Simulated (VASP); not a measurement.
# TeMoS: single point with PBE+D3(BJ)

Slab: TeMoS, a slab with vacuum.

```
Mo S Te
1.0
     3.32676    0.00000    0.00000
    -1.66338    2.88106    0.00000
     0.00000    0.00000   32.00000
Mo S Te
1 1 1
Direct
  0.00000 0.00000 0.50450
  0.33333 0.66667 0.55073
  0.33333 0.66667 0.44477
```

The cell was built by a generator and needn't be a form met in nature.

- Program: VASP 6.6.1
- Task: single point
- Functional: PBE
- Dispersion: D3(BJ)
- Potentials or basis: VASP PAW PBE potentials, release 64 (Mo_sv, S, Te)
- Cutoff: 520 eV
- k mesh: 6 × 6 × 1
- Occupations: gaussian, width 0.1 eV
- Spin: no spin polarisation

```json
{
  "Largest force": "0.017 eV/Å",
  "Band gap on the k mesh": "1.20 eV, indirect (least direct gap 1.51 eV)",
  "Dispersion energy per atom": "-0.361 eV"
}
```

Forces in eV/Å, atoms in the order of the input:
```
Mo   0.000  0.000  0.017
S    0.000  0.000 -0.015
Te   0.000  0.000 -0.002
```

Levels at points of the mesh, in eV from the valence-band top:
```tsv
k point	band 9	band 10	band 11	band 12	band 13	band 14	band 15	band 16	band 17	band 18
(0.00, 0.00, 0.00)	-2.66	-2.58	-0.91	-0.91	0.00	2.61	2.61	3.76	3.76	3.79
(0.50, 0.00, 0.00)	-3.80	-3.01	-2.06	-0.75	-0.52	1.74	1.84	3.22	3.84	4.90
```

Run time: 120 s on 1 thread of Intel(R) Xeon(R) 6975P-C (Granite Rapids), on a shared host, peak memory 0.46 GiB.

Caveat: spin-orbit coupling is left out, which moves the levels of the heavy elements. PBE gaps usually lie below the measured ones, often by a third to a half.
